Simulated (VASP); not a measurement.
All values below come from PBE GGA, VASP's PBE PAW potentials (set 64) (plane waves; VASP 6.6.1).

Input for VASP

POSCAR:
```
Cr
1
    2.8573166595     0.0000000000     0.0000000000
    0.0000000000     2.8573166595     0.0000000000
    0.0000000000     0.0000000000     2.9716093259
Cr
2
Direct
  0.0000000000   0.0000000000   0.0000000000
  0.5000000000   0.5000000000   0.5000000000
```

INCAR:
```
ALGO=Normal
EDIFF=1E-7
EDIFFG=-0.01
ENCUT=480
GGA=PE
IBRION=2
ISIF=2
ISMEAR=1
ISPIN=2
LASPH=.True.
LCHARG=.False.
LMAXMIX=4
LORBIT=10
LREAL=.False.
LWAVE=.False.
MAGMOM=1.0 -1.0
NELM=100
NSW=30
PREC=Accurate
SIGMA=0.1
SYSTEM=Cr
```

File KPOINTS:
```
Automatic mesh
0
Gamma
12 12 12
0 0 0
```

POTCAR, in this order: Cr_pv (PBE.64 set). Program: vasp_std.

What will the output report for the number of irreducible k-points (NKPTS), number of bands (NBANDS), largest plane-wave count, number of space-group operations, FFT grid (NGX, NGY, NGZ)?

| Property | Value |
|---|---|
| number of irreducible k-points (NKPTS) | 196 |
| number of bands (NBANDS) | 16 |
| largest plane-wave count | 595 |
| number of space-group operations | 16 |
| FFT grid (NGX, NGY, NGZ) | 20 × 20 × 24 |

The compound is Cr in the bcc, AFM order structure. This cell was strained or had an atom moved on purpose.
